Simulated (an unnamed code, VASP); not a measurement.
# Cross-check of TiSe2 between VASP and the unnamed code, part 3 of 3

One calculation is typed for both programs; each brings its own data sets. How far apart do they land? The cell is taken from a series of runs on this material, whose earlier steps may have relaxed, scaled, displaced or heated it; both programs get it as it stands.

VASP 6.6.1 and the unnamed code.

So far: Set-up; the unnamed code: zone-centre phonons, PBE, pair 1; VASP: zone-centre phonons, PBE, pair 1; Side by side.

### 5. VASP: zone-centre phonons, PBE, pair 2

Level of this step: PBE, no spin polarisation; plane waves and PAW (Ti_sv, Se) (VASP).

Second derivatives magnify differences that forces hide, and they need a tight electronic threshold.

Input file INCAR:

```
SYSTEM = TiSe2
PREC = Accurate
ENCUT = 500
EDIFF = 1E-08
NELM = 120
ISMEAR = 0
SIGMA = 0.01
LREAL = .FALSE.
ALGO = Normal
GGA = PE
NBANDS = 18
LASPH = .TRUE.
LORBIT = 11
LWAVE = .FALSE.
LCHARG = .FALSE.
ISIF = 2
IBRION = 8
GGA_COMPAT = .FALSE.
EFERMI = MIDGAP
NELMDL = -8
KPAR = 2
```

Input file POSCAR:

```
TiSe2
1.0
    3.4935676251      0.0000000000      0.0000000000
   -1.7467838126      2.9650079469      0.0000000000
    0.0000000000      0.0000000000     30.4600000000
Ti Se
1 2
Direct
    0.3320369610      0.6640739220      0.3282994091
    0.6673148528      0.3346297056      0.3817221886
    0.6673148528      0.3346297056      0.2748766295
```

Input file KPOINTS:

```
Automatic mesh
0
Gamma
9 9 1
0 0 0
```

PAW data sets: Ti_sv and Se (PBE family, release 64).

Run with:

```
$ mpirun -np 2 vasp_std
```

Numbers of over 12 decimals in the logs are rounded to 6 here.

Output:

```text
[... set-up lines as in an earlier step ...]
 entering main loop
       N       E                     dE             d eps       ncg     rms          rms(c)
DAV:   1     0.168841478077E+03    0.16884E+03   -0.10268E+04  1108   0.966E+02
DAV:   2     0.381319634577E+01   -0.16503E+03   -0.16172E+03  1224   0.235E+02
DAV:   3    -0.197333457999E+02   -0.23547E+02   -0.23442E+02  1602   0.830E+01
DAV:   4    -0.207391206845E+02   -0.10058E+01   -0.10029E+01  1204   0.163E+01
[...]
DAV:  29    -0.178319695933E+02   -0.70157E-07    0.69879E-10   666   0.133E-04    0.165E-05
DAV:  30    -0.178319696072E+02   -0.13864E-07    0.10882E-09   552   0.444E-05    0.143E-05
DAV:  31    -0.178319696104E+02   -0.32519E-08    0.11387E-09   502   0.285E-05
   1 F= -.17831970E+02 E0= -.17831970E+02  d E =0.000000E+00
 Linear response reoptimize wavefunctions to high precision
DAV:   1    -0.178319696115E+02   -0.10791E-08    0.11771E-09   596   0.171E-05
DAV:   2    -0.178319696115E+02   -0.10914E-10    0.11819E-09   532   0.723E-06
[...]
RMM:  15    -0.751459953974E-01    0.14821E-07    0.50492E-08  2371   0.588E-05    0.431E-06
RMM:  16    -0.751460183469E-01   -0.22950E-07   -0.50262E-08  2230   0.364E-05    0.290E-06
RMM:  17    -0.751460105634E-01    0.77835E-08    0.12924E-08  2336   0.212E-05    0.146E-06
 first order change of Fermi-energy   0.57206E+00
 force on displaced ion       2 direction 2 :   0.000  -2.213  -0.147
 Linear response progress:
  Degree of freedom:   6/  6
       N       E                     dE             d eps       ncg     rms          rms(c)
RMM:   1    -0.129609292592E+00   -0.12961E+00    0.11018E-02  2161   0.157E+00
RMM:   2    -0.124166413927E+00    0.54429E-02   -0.47681E-03  1813   0.362E-01    0.127E-01
RMM:   3    -0.124344624058E+00   -0.17821E-03   -0.97302E-04  1749   0.219E-01    0.125E-01
RMM:   4    -0.124249044002E+00    0.95580E-04   -0.45262E-04  1797   0.161E-01    0.560E-02
[...]
RMM:  18    -0.124382433404E+00   -0.31538E-07    0.38436E-08  2263   0.511E-05    0.167E-05
RMM:  19    -0.124382452062E+00   -0.18658E-07    0.17748E-08  2161   0.366E-05    0.334E-06
RMM:  20    -0.124382458245E+00   -0.61828E-08    0.89277E-09  2134   0.216E-05    0.269E-06
 first order change of Fermi-energy   0.84377E+00
 force on displaced ion       2 direction 3 :   0.000  -0.106  -9.745
 Linear response finished
```

Hardware: 2 MPI ranks of Intel Xeon Platinum 8259CL at 2.50GHz (Skylake/Cascade Lake), shared host.

OUTCAR, selected parts (step 5):

```text
  Total        0.3835032      1.0460962      0.0642546     -0.0000000      0.0000000      0.0000000
  in kB        1.9473976      5.3119907      0.3262798     -0.0000000      0.0000000      0.0000000
  external PRESSURE =       2.5285560 kB  Pullay stress =       0.0000000 kB

 POSITION                                       TOTAL-FORCE (eV/Angst)
 -----------------------------------------------------------------------------------
     -0.00000      1.96898     10.00000         0.000000     -0.000304      0.000000
      1.74678      0.99218     11.62726        -0.000000      0.000152      0.023315
      1.74678      0.99218      8.37274        -0.000000      0.000152     -0.023315
 -----------------------------------------------------------------------------------
    total drift:                                0.000000      0.000242      0.000000

[... 1 part as in an earlier step ...]

[... 1 further part left out ...]
```

### 6. The unnamed code: zone-centre phonons, PBE, pair 2

The same cell, functional and mesh now go to the unnamed code, which takes its cutoff from its data sets.

The cell is taken from a series of runs on this material, whose earlier steps may have relaxed, scaled, displaced or heated it; both programs get it as it stands.

Input file input.yaml:

```yaml
crystal:
  lattice:
    - [3.4935676251, 0.0, 0.0]
    - [-1.7467838126, 2.9650079469, 0.0]
    - [0.0, 0.0, 30.46]
  atoms:
    - { symbol: Ti, position: [0.332036961, 0.664073922, 0.3282994091] }
    - { symbol: Se, position: [0.6673148528, 0.3346297056, 0.3817221886] }
    - { symbol: Se, position: [0.6673148528, 0.3346297056, 0.2748766295] }
  periodic: [true, true, false]
kpoints:
  mp_grid: { grid: [9, 9, 1] }
hamiltonian:
  xc: pbe
  pseudopotentials: { kind: paw, paw: { folder: soft_1 } }
scf:
  occupations: { method: fixed }
output:
  eigenvalues: true
phonons:
  method: dfpt
```

Run with:

```
$ dft run input.yaml --threads 4 --pin off --max-ram 16384MiB --backend cpu --events-out ev --progress --plain --runs-dir out
```

Output:

```text
[...]
Crystal: 3 atoms, lattice volume = 315.519 Å³
Basis set: ecut = 420 eV, 6137 PW (Γ), exchange–correlation on 48×48×432 points (8 copies of the dense FFT grid, shifted against one another)
Bands: 27, of which v1, the nominal top of the filled ones, is band 22 counted from 1 (21 counted from 0)
Symmetry: 4 space group operations
[...]
k-point 2: bands = [... 18 lower, -7.7106, -6.8402, -6.7619, -6.4407, -5.1125, -3.4110, -3.3840, -3.2579, ... 1 higher]
  k-point 24: bands = [... 18 lower, -8.8384, -7.8005, -7.6257, -6.5108, -5.2351, -3.6063, -3.5247, -3.0086, ... 1 higher]
[...]
ASR residual: 4.445e-5 → 0.000e0 eV/Å²; symmetrization residual: 7.895e-6 eV/Å²
[...]
ASR residual per site (eV/Å²): 2.78e-5 4.45e-5 2.49e-5
  Γ frequencies (cm⁻¹): 0.00 0.00 0.00 64.66 71.06 212.10 217.12 227.08 303.66
[...]
[key lines of the parts left out:]
SCF converged after 14 iterations
Free energy (F): -13440.844002 eV
Fermi energy:    -6.009327 eV
```

Wall time 67 s (4 threads of Arm Neoverse V1, shared host); peak memory 1.2 GiB.

### 7. Side by side

What differs besides the data sets and the points named for the pairs above, as far as they apply: the data sets hold 44 valence electrons in the unnamed code (on its PAW soft_1 files) and 24 in VASP. Total energies have different zeros and are not compared.

Compared:

```
             quantity  unnamed  VASP  difference
optical mode 1 (cm⁻¹)    64.7   65.1     -0.75 %
optical mode 2 (cm⁻¹)    71.1   71.6     -0.71 %
optical mode 3 (cm⁻¹)   212.1  212.6     -0.24 %
optical mode 4 (cm⁻¹)   217.1  218.0     -0.41 %
optical mode 5 (cm⁻¹)   227.1  228.0     -0.39 %
optical mode 6 (cm⁻¹)   303.7  304.4     -0.26 %
```

Modes are paired by rising frequency, not by their patterns, so a pair may set unlike modes beside each other; they are those without the splitting of longitudinal modes. Where the cell holds vacuum, a pressure given here is an average over it and none of the material.

### 8. What came out

| Item | Value |
| --- | --- |
| r.m.s. difference of the optical zone-centre modes, each program's sorted by frequency (zone-centre phonons, PBE, pair 1) | 0.81 cm⁻¹ |
| difference in optical mode 1 (zone-centre phonons, PBE, pair 1) | -0.8 % |
| r.m.s. difference of the optical zone-centre modes, each program's sorted by frequency (zone-centre phonons, PBE, pair 2) | 0.70 cm⁻¹ |
| difference in optical mode 1 (zone-centre phonons, PBE, pair 2) | -0.7 % |

In words: The r.m.s. difference of the optical zone-centre modes, each program's sorted by frequency is 0.81 cm⁻¹ (zone-centre phonons, PBE, pair 1). The data sets hold unlike numbers of valence electrons (44 in the unnamed code and 24 in VASP), so part of the differences may come from the potentials. Among the rows given in per cent, the largest difference of the zone-centre phonons, PBE, pair 1 pair is in optical mode 1, -0.8 %. Among the rows given in per cent, the largest difference of the zone-centre phonons, PBE, pair 2 pair is in optical mode 1, -0.7 %. VASP runs on this material, other cells and data sets included, that failed, so that no pair exists: zone-centre phonons, PBE (timeout). Such differences can come from data sets, numerical settings and the points named under the comparisons, not from the functional's error against experiment.

[Lines on the potential files, build, host, timing and source positions are cut from VASP's logs without a mark.]

[Logs are printed without paths, hosts, clocks, repeated set-up lines and the standing remarks that a program may print on its own settings, such as how far it seeks lower states.]

[Hosts, paths, dates, database ids (printed as entryN), source tags and the programs' standing remarks are cut or masked in the printed files.]

[VASP runs that did not converge can be left out without a line of their own.]
